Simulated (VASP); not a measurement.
OSZICAR of a VASP run on HfS₂ (1T layered):

**OSZICAR**
```
       N       E                     dE             d eps       ncg     rms          rms(c)
DAV:   1     0.910912846120E+02    0.91091E+02   -0.11145E+04   840   0.130E+03
DAV:   2    -0.212579481918E+02   -0.11235E+03   -0.11044E+03  1078   0.258E+02
DAV:   3    -0.265537269384E+02   -0.52958E+01   -0.52868E+01  1169   0.508E+01
DAV:   4    -0.266106839466E+02   -0.56957E-01   -0.56938E-01  1107   0.623E+00
DAV:   5    -0.266119173445E+02   -0.12334E-02   -0.12333E-02  1212   0.834E-01    0.521E+01
DAV:   6    -0.249931322690E+02    0.16188E+01   -0.56268E+00   994   0.117E+01    0.385E+01
DAV:   7    -0.248994980558E+02    0.93634E-01   -0.14895E+00  1134   0.777E+00    0.313E+00
DAV:   8    -0.248587643783E+02    0.40734E-01   -0.17950E-01  1036   0.285E+00    0.184E+00
DAV:   9    -0.248542813387E+02    0.44830E-02   -0.36491E-02  1169   0.118E+00    0.699E-01
DAV:  10    -0.248543734793E+02   -0.92141E-04   -0.29965E-03  1106   0.346E-01    0.263E-01
DAV:  11    -0.248544455907E+02   -0.72111E-04   -0.44916E-04  1148   0.136E-01    0.460E-01
DAV:  12    -0.248543695899E+02    0.76001E-04   -0.30448E-04  1050   0.104E-01    0.443E-02
DAV:  13    -0.248543708849E+02   -0.12950E-05   -0.16630E-05  1179   0.294E-02    0.595E-03
DAV:  14    -0.248543709097E+02   -0.24727E-07   -0.37603E-07  1090   0.435E-03
   1 F= -.24854371E+02 E0= -.24854371E+02  d E =-.248544E+02
       N       E                     dE             d eps       ncg     rms          rms(c)
DAV:   1    -0.248610615823E+02   -0.66907E-02   -0.67348E-01   840   0.432E+00    0.108E+00
DAV:   2    -0.248630755523E+02   -0.20140E-02   -0.32482E-02  1043   0.112E+00    0.607E-01
DAV:   3    -0.248629306965E+02    0.14486E-03   -0.80252E-04  1141   0.192E-01    0.252E-01
DAV:   4    -0.248629143485E+02    0.16348E-04   -0.22474E-04  1078   0.805E-02    0.818E-02
DAV:   5    -0.248629144804E+02   -0.13195E-06   -0.76361E-06  1120   0.188E-02    0.232E-02
DAV:   6    -0.248629128531E+02    0.16273E-05   -0.60951E-06  1071   0.135E-02    0.124E-02
DAV:   7    -0.248629128599E+02   -0.68001E-08   -0.69926E-07  1106   0.474E-03
   2 F= -.24862913E+02 E0= -.24862913E+02  d E =-.854195E-02
       N       E                     dE             d eps       ncg     rms          rms(c)
DAV:   1    -0.248638320559E+02   -0.91920E-03   -0.44005E-01   840   0.350E+00    0.886E-01
DAV:   2    -0.248651197272E+02   -0.12877E-02   -0.21013E-02  1050   0.907E-01    0.494E-01
DAV:   3    -0.248650213488E+02    0.98378E-04   -0.55142E-04  1106   0.159E-01    0.198E-01
DAV:   4    -0.248650125054E+02    0.88434E-05   -0.14299E-04  1106   0.645E-02    0.653E-02
DAV:   5    -0.248650125762E+02   -0.70888E-07   -0.44415E-06  1092   0.146E-02    0.175E-02
DAV:   6    -0.248650115427E+02    0.10335E-05   -0.43023E-06  1043   0.113E-02    0.994E-03
DAV:   7    -0.248650115600E+02   -0.17252E-07   -0.39588E-07  1036   0.369E-03
   3 F= -.24865012E+02 E0= -.24865012E+02  d E =-.106407E-01
       N       E                     dE             d eps       ncg     rms          rms(c)
DAV:   1    -0.248705318254E+02   -0.55203E-02   -0.24304E-01   840   0.339E+00    0.567E-01
DAV:   2    -0.248670929018E+02    0.34389E-02   -0.14769E-02  1057   0.804E-01    0.254E-01
DAV:   3    -0.248665980067E+02    0.49490E-03   -0.11895E-03  1144   0.205E-01    0.109E-01
DAV:   4    -0.248664633356E+02    0.13467E-03   -0.22003E-04  1100   0.909E-02    0.647E-02
DAV:   5    -0.248664331832E+02    0.30152E-04   -0.60575E-05  1057   0.477E-02    0.269E-02
DAV:   6    -0.248664325648E+02    0.61838E-06   -0.58852E-06  1106   0.162E-02    0.117E-02
DAV:   7    -0.248664325771E+02   -0.12326E-07   -0.91324E-07  1085   0.533E-03
   4 F= -.24866433E+02 E0= -.24866433E+02  d E =-.142102E-02
       N       E                     dE             d eps       ncg     rms          rms(c)
DAV:   1    -0.248690089850E+02   -0.25764E-02   -0.13321E-01   840   0.251E+00    0.418E-01
DAV:   2    -0.248671068656E+02    0.19021E-02   -0.81458E-03  1057   0.596E-01    0.188E-01
DAV:   3    -0.248668360820E+02    0.27078E-03   -0.65172E-04  1159   0.153E-01    0.802E-02
DAV:   4    -0.248667620183E+02    0.74064E-04   -0.12125E-04  1108   0.673E-02    0.483E-02
DAV:   5    -0.248667451516E+02    0.16867E-04   -0.33360E-05  1078   0.353E-02    0.200E-02
DAV:   6    -0.248667447961E+02    0.35552E-06   -0.31861E-06  1071   0.120E-02    0.866E-03
DAV:   7    -0.248667448037E+02   -0.76177E-08   -0.50263E-07  1078   0.394E-03
   5 F= -.24866745E+02 E0= -.24866745E+02  d E =-.173324E-02
```

**Question.** Which electronic solver shows in the log?

**Answer.** It is blocked Davidson (ALGO = Normal, or the opening steps of other solvers). The INCAR had ALGO = Normal.

**Question.** Can the final energy be trusted as converged?

**Answer.** The calculation finished and met its thresholds. It stopped with EDIFF = 1E-7, NELM = 100, NSW = 30 and EDIFFG = -0.01 after 5 ionic steps (LDA (Ceperley-Alder, Perdew-Zunger), plane waves, VASP's LDA PAW potentials (set 64)).

The compound is HfS2 in the 1T layered structure. This cell is one point of a volume scan, at 1.03 of the reference volume. Symmetry was kept, so distortions that lower it aren't found.
